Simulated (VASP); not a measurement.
# Li3Mg (Pm-3m) in VASP: a series of runs

The runs below take Li3Mg through single point, with PBEsol.

Program: VASP 6.6.1. These are calculated values, not measurements. Logs are shortened: lines on timing, memory, paths and dates and some standing lists are left out, and cuts for length are marked.

## Step 1: The cell of the first run

The structure is cubic, space group Pm-3m (No. 221). Conventional cell: a = 4.198 Å, b = 4.198 Å, c = 4.198 Å, α = 90.00°, β = 90.00°, γ = 90.00°. Mg (site symmetry m-3m) has 6 Li at 2.10 Å within 2.8 Å. Li (site symmetry 4/mmm) has 2 Mg at 2.10 Å within 2.8 Å.

## Step 2: Single point, PBEsol

INCAR reads:

```
SYSTEM = Li3Mg
ALGO = Normal
EDIFF = 1E-6
ENCUT = 750
GGA = PS
GGA_COMPAT = .FALSE.
ISIF = 2
ISMEAR = -1
LASPH = .TRUE.
LCHARG = .FALSE.
LREAL = .FALSE.
LWAVE = .FALSE.
NBANDS = 14
NELM = 120
PREC = Accurate
SIGMA = 0.05
```

KPOINTS reads:

```
k-points
0
G
  5 5 5
  0 0 0
```

POSCAR reads:

```
Li3Mg
1.0
    4.1977925860      0.0000000000      0.0000000000
    0.0000000000      4.1977925860      0.0000000000
    0.0000000000      0.0000000000      4.1977925860
Mg Li
1 3
Direct
    0.0000000000      0.0000000000      0.0000000000
    0.5000000000      0.0000000000      0.0000000000
    0.0000000000      0.0000000000      0.5000000000
    0.0000000000      0.5000000000      0.0000000000
```

Potentials or basis: VASP PAW PBE potentials, release 64 (Mg, Li_sv).

On the command line:

```bash
cat potpaw_PBE.64/Mg/POTCAR potpaw_PBE.64/Li_sv/POTCAR > POTCAR
mpirun -np 1 vasp_std > vasp.out
```

OUTCAR:

```text
SYSTEM = Li3Mg
   EDIFF = 1E-6
   ENCUT = 750
   GGA = PS
   ISIF = 2
   ISMEAR = -1
   LASPH = .TRUE.
   LREAL = .FALSE.
   NELM = 120
   PREC = Accurate

 ion  position               nearest neighbor table
   1  0.000  0.000  0.000-   2 2.10   3 2.10   4 2.10   3 2.10   4 2.10   2 2.10
   2  0.500  0.000  0.000-   1 2.10   1 2.10
   3  0.000  0.000  0.500-   1 2.10   1 2.10
   4  0.000  0.500  0.000-   1 2.10   1 2.10

  LATTYP: Found a simple cubic cell.
 ALAT       =     4.1977925860

  Lattice vectors:

 A1 = (   4.1977925860,   0.0000000000,   0.0000000000)
 A2 = (   0.0000000000,   4.1977925860,   0.0000000000)
 A3 = (   0.0000000000,   0.0000000000,   4.1977925860)

Analysis of symmetry for initial positions (statically):
=====================================================================
 Subroutine PRICEL returns:
 Original cell was already a primitive cell.

 Routine SETGRP: Setting up the symmetry group for a
 simple cubic supercell.

 Subroutine GETGRP returns: Found 48 space group operations
 (whereof 48 operations were pure point group operations)
 out of a pool of 48 trial point group operations.

The static configuration has the point symmetry O_h .

Analysis of symmetry for dynamics (positions and initial velocities):
=====================================================================
 Subroutine PRICEL returns:
 Original cell was already a primitive cell.

 Routine SETGRP: Setting up the symmetry group for a
 simple cubic supercell.

 Subroutine GETGRP returns: Found 48 space group operations
 (whereof 48 operations were pure point group operations)
 out of a pool of 48 trial point group operations.

The dynamic configuration has the point symmetry O_h .

 Subroutine INISYM returns: Found 48 space group operations
 (whereof 48 operations are pure point group operations),
 and found     1 'primitive' translations

----------------------------------------------------------------------------------------

                                     Primitive cell

  volume of cell :      73.9712

  direct lattice vectors                    reciprocal lattice vectors
     4.197792586  0.000000000  0.000000000     0.238220441  0.000000000  0.000000000
     0.000000000  4.197792586  0.000000000     0.000000000  0.238220441  0.000000000
     0.000000000  0.000000000  4.197792586     0.000000000  0.000000000  0.238220441

  length of vectors
     4.197792586  4.197792586  4.197792586     0.238220441  0.238220441  0.238220441

  position of ions in fractional coordinates (direct lattice)
     0.000000000  0.000000000  0.000000000
     0.500000000  0.000000000  0.000000000
     0.000000000  0.000000000  0.500000000
     0.000000000  0.500000000  0.000000000

  ion indices of the primitive-cell ions
   primitive index   ion index
                 1           1
                 2           2
                 3           3
                 4           4

----------------------------------------------------------------------------------------

 KPOINTS: k-points

Automatic generation of k-mesh.
 Grid dimensions read from file:
 generate k-points for:    5    5    5

 Generating k-lattice:

  Cartesian coordinates                     Fractional coordinates (reciprocal lattice)
     0.047644088  0.000000000  0.000000000     0.200000000  0.000000000  0.000000000
     0.000000000  0.047644088  0.000000000     0.000000000  0.200000000  0.000000000
     0.000000000  0.000000000  0.047644088     0.000000000  0.000000000  0.200000000

  Length of vectors
     0.047644088  0.047644088  0.047644088

  Shift w.r.t. Gamma in fractional coordinates (k-lattice)
     0.000000000  0.000000000  0.000000000

 Subroutine IBZKPT returns following result:
 ===========================================

 Found     10 irreducible k-points:

 Following reciprocal coordinates:
            Coordinates               Weight
  0.000000  0.000000  0.000000      1.000000
  0.200000  0.000000  0.000000      6.000000
  0.400000  0.000000  0.000000      6.000000
  0.200000  0.200000  0.000000     12.000000
  0.400000  0.200000  0.000000     24.000000
  0.400000  0.400000  0.000000     12.000000
  0.200000  0.200000  0.200000      8.000000
  0.400000  0.200000  0.200000     24.000000
  0.400000  0.400000  0.200000     24.000000
  0.400000  0.400000  0.400000      8.000000
   k-points           NKPTS =     10   k-points in BZ     NKDIM =     10   number of bands    NBANDS=     14
   number of dos      NEDOS =    301   number of ions     NIONS =      4
   total plane-waves  NPLWV =  64000
   dimension x,y,z NGX =    40 NGY =   40 NGZ =   40
   dimension x,y,z NGXF=    80 NGYF=   80 NGZF=   80
   ions per type =               1   3
   NGX,Y,Z   is equivalent  to a cutoff of  15.84, 15.84, 15.84 a.u.
   NGXF,Y,Z  is equivalent  to a cutoff of  31.68, 31.68, 31.68 a.u.
 SYSTEM =  Li3Mg
   PREC   = accura    normal or accurate (medium, high low for compatibility)
   ISTART =      0    job   : 0-new  1-cont  2-samecut
   ICHARG =      2    charge: 1-file 2-atom 10-const
   ISPIN  =      1    spin polarized calculation?
   LNONCOLLINEAR =      F non collinear calculations
   LSORBIT =      F    spin-orbit coupling
   LASPH  =      T    aspherical Exc in radial PAW
   ENCUT  =  750.0 eV  55.12 Ry    7.42 a.u.   9.37  9.37  9.37*2*pi/ulx,y,z
   NELM   =    120;   NELMIN=  2; NELMDL= -5     # of ELM steps
   EDIFF  = 0.1E-05   stopping-criterion for ELM
   LREAL  =      F    real-space projection
   EDIFFG = 0.1E-04   stopping-criterion for IOM
   NSW    =      0    number of steps for IOM
   IBRION =     -1    ionic relax: 0-MD 1-quasi-New 2-CG
   NFREE  =      0    steps in history (QN), initial steepest desc. (CG)
   ISIF   =      2    stress and relaxation
   ISYM   =      2    0-nonsym 1-usesym 2-fastsym
   POTIM  = 0.5000    time-step for ionic-motion
   TEBEG  =    0.0;   TEEND  =   0.0 temperature during run
   PSTRESS=    0.0 pullay stress
   NELECT =      11.0000    total number of electrons
   NUPDOWN=      -1.0000    fix difference up-down
   EMIN   =  10.00;   EMAX   =-10.00  energy-range for DOS
   EFERMI =   0.00;   METHOD = LEGACY
   ISMEAR =    -1;   SIGMA  =   0.05  broadening in eV -4-tet -1-fermi 0-gaus
   EFERMI_NEDOS =   21; number of points for ismear=-14 and -15
   IALGO  =     38    algorithm
   IMIX   =      4    mixing-type and parameters
     AMIX     =   0.40;   BMIX     =  1.00
     AMIX_MAG =   1.60;   BMIX_MAG =  1.00
  volume/ion in A,a.u.               =      18.49       124.80
  Fermi-wavevector in a.u.,A,eV,Ry     =   0.867331  1.639017 10.235155  0.752263
  Thomas-Fermi vector in A             =   1.985849
   LORBIT       =      0    0 simple, 1 ext, 2 COOP (PROOUT), +10 PAW based schemes
   GGA     = PS    functional components
   LHFCALC =     F    Hartree Fock is set to
   AEXX    =    0.0000 exact exchange contribution
   IVDW    =     0    specifies the selected vdW correction
   LEPSILON=     F    determine dielectric tensor
   LRPA    =     F    only Hartree local field effects (RPA)
 non-spin polarized calculation
  energy-cutoff  :      750.00
  volume of cell :       73.97
 maximum number of plane-waves:      3482
 NGX is ok and might be reduce to    40
   NGX = 19   NGY = 19   NGZ = 19

 number of electron      11.0000005 magnetization

 Free energy of the ion-electron system (eV)
  ---------------------------------------------------
  ext. energy  EPLUGINS =         0.00000000
  ---------------------------------------------------
  free energy    TOTEN  =        -1.73085360 eV

  energy without entropy =       -1.70375057  energy(sigma->0) =       -1.71730209

 E-fermi :   1.4017     XC(G=0):  -7.5928

 val. band max:        1.1424501232   @ k =   0.2000   0.2000   0.0000
 cond. band min:       1.4088202201   @ k =   0.2000   0.2000   0.2000
 fundamental gap:      0.2663700968
 Fermi energy:         1.4016818258

 k-point     1 :       0.0000    0.0000    0.0000
  band No.  band energies     occupation
      1     -45.1733      2.00000
      2     -45.1435      2.00000
      3     -45.1435      2.00000
      4      -3.3885      2.00000
      5       1.5442      0.10941
      6       1.5442      0.10941
      7       1.5442      0.10941
      8       5.6952      0.00000
      9       6.3566      0.00000
     10       6.3566      0.00000
     11       9.6565      0.00000
     12       9.6565      0.00000
     13       9.6565      0.00000
     14      10.3569      0.00000

 k-point     2 :       0.2000    0.0000    0.0000
  band No.  band energies     occupation
      1     -45.1706      2.00000
      2     -45.1455      2.00000
      3     -45.1435      2.00000
      4      -3.1705      2.00000
      5       0.5721      2.00000
      6       1.7887      0.00087
      7       1.7887      0.00087
      8       6.0694      0.00000
      9       6.3308      0.00000
     10       7.2291      0.00000
     11       7.3791      0.00000
     12       7.3791      0.00000
     13       9.4244      0.00000
     14      10.2124      0.00000

 k-point     3 :       0.4000    0.0000    0.0000
  band No.  band energies     occupation
      1     -45.1647      2.00000
      2     -45.1500      2.00000
      3     -45.1435      2.00000
      4      -2.6061      2.00000
      5      -0.7870      2.00000
      6       2.3516      0.00000
      7       2.3516      0.00000
      8       5.5614      0.00000
      9       5.5614      0.00000
     10       6.1030      0.00000
     11       6.2868      0.00000
     12       8.6326      0.00000
     13       9.1206      0.00000
     14      10.5849      0.00000
[... 86 lines left out ...]
 k-point     9 :       0.4000    0.4000    0.2000
  band No.  band energies     occupation
      1     -45.1559      2.00000
      2     -45.1504      2.00000
      3     -45.1489      2.00000
      4      -1.9797      2.00000
      5       0.2368      2.00000
      6       0.8561      1.99996
      7       1.9593      0.00003
      8       2.8951      0.00000
      9       4.6978      0.00000
     10       4.9001      0.00000
     11       7.9387      0.00000
     12       9.0981      0.00000
     13       9.3729      0.00000
     14      10.8566      0.00000

 k-point    10 :       0.4000    0.4000    0.4000
  band No.  band energies     occupation
      1     -45.1532      2.00000
      2     -45.1503      2.00000
      3     -45.1503      2.00000
      4      -1.8206      2.00000
      5       0.8006      1.99999
      6       1.5602      0.08053
      7       1.5602      0.08053
      8       3.0286      0.00000
      9       3.0286      0.00000
     10       3.5805      0.00000
     11       6.1496      0.00000
     12       9.7417      0.00000
     13       9.7417      0.00000
     14      13.2438      0.00000

------------------------ aborting loop because EDIFF is reached ----------------------------------------

  FORCE on cell =-STRESS in cart. coord.  units (eV):
  Direction    XX          YY          ZZ          XY          YZ          ZX
  --------------------------------------------------------------------------------------
  -------------------------------------------------------------------------------------
  Total        9.2365917      9.2365917      9.2365917      0.0000000      0.0000000      0.0000000
  in kB      200.0596018    200.0596018    200.0596018      0.0000000      0.0000000      0.0000000
  external PRESSURE =     200.0596018 kB  Pullay stress =       0.0000000 kB

 VOLUME and BASIS-vectors are now :
 -----------------------------------------------------------------------------
  energy-cutoff  :      750.00
  volume of cell :       73.97
      direct lattice vectors                 reciprocal lattice vectors
     4.197792586  0.000000000  0.000000000     0.238220441  0.000000000  0.000000000
     0.000000000  4.197792586  0.000000000     0.000000000  0.238220441  0.000000000
     0.000000000  0.000000000  4.197792586     0.000000000  0.000000000  0.238220441

 POSITION                                       TOTAL-FORCE (eV/Angst)
 -----------------------------------------------------------------------------------
      0.00000      0.00000      0.00000         0.000000      0.000000      0.000000
      2.09890      0.00000      0.00000         0.000000      0.000000      0.000000
      0.00000      0.00000      2.09890         0.000000      0.000000      0.000000
      0.00000      2.09890      0.00000         0.000000      0.000000      0.000000
 -----------------------------------------------------------------------------------
    total drift:                                0.000000      0.000000     -0.000000

  FREE ENERGIE OF THE ION-ELECTRON SYSTEM (eV)
  ---------------------------------------------------
  free  energy   TOTEN  =        -1.7308536038 eV

  energy  without entropy=       -1.7037505703  energy(sigma->0) =       -1.71730209
```

Wall time 40 s (1 thread of AMD EPYC 7R13, shared host); peak memory 0.21 GiB.

What came out:

| Property | Result |
| --- | --- |
| Free energy | -1.7309 eV |
| Pressure | 20.0 GPa |

Caveat: the PAW data sets were made with another functional, which shifts forces and pressure a little.

[end of part 1 of 2]
